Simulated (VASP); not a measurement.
Given:

```
FeGe
1.0
    4.70686     0.00000     0.00000
    0.00000     4.70686     0.00000
    0.00000     0.00000     4.70686
Fe Ge
4 4
Cartesian
  0.63420   0.63420   0.63420
  1.71923   4.07266   2.98763
  2.98763   1.71923   4.07266
  4.07266   2.98763   1.71923
  3.97518   3.97518   3.97518
  3.08512   0.73168   1.62175
  1.62175   3.08512   0.73168
  0.73168   1.62175   3.08512
```

Level of theory: r2SCAN meta-GGA, VASP's PBE PAW potentials (set 64) (plane waves; VASP). Settings: 400 eV cut-off, 7×7×7 Γ-centred mesh, tetrahedra with Blöchl corrections, potentials Fe Ge_d.

The run has a spin-polarised start.

### Question
Estimate the cell moment, energy per atom (σ→0), band gap (over mesh and band path) with the smallest direct gap where there is one.

### Answer

```
Quantity                                                              Result
----------------------------------  ----------------------------------------
band gap (over mesh and band path)  none (metal, semimetal or under 0.01 eV)
cell moment                                                          7.94 μB
energy per atom (σ→0)                                        -14.011 eV/atom
```

### Question
Give the moment on each site (PAW-sphere projection).

### Answer

```json
[
 {"site": "Fe1", "moment (μB)": "2.22"},
 {"site": "Fe2", "moment (μB)": "2.22"},
 {"site": "Fe3", "moment (μB)": "2.22"},
 {"site": "Fe4", "moment (μB)": "2.22"},
 {"site": "Ge5", "moment (μB)": "-0.13"},
 {"site": "Ge6", "moment (μB)": "-0.13"},
 {"site": "Ge7", "moment (μB)": "-0.13"},
 {"site": "Ge8", "moment (μB)": "-0.13"}
]
```

The structure comes from a computed database's FeGe entry (P2_13); how it stands against other phases isn't given here. It was relaxed first.
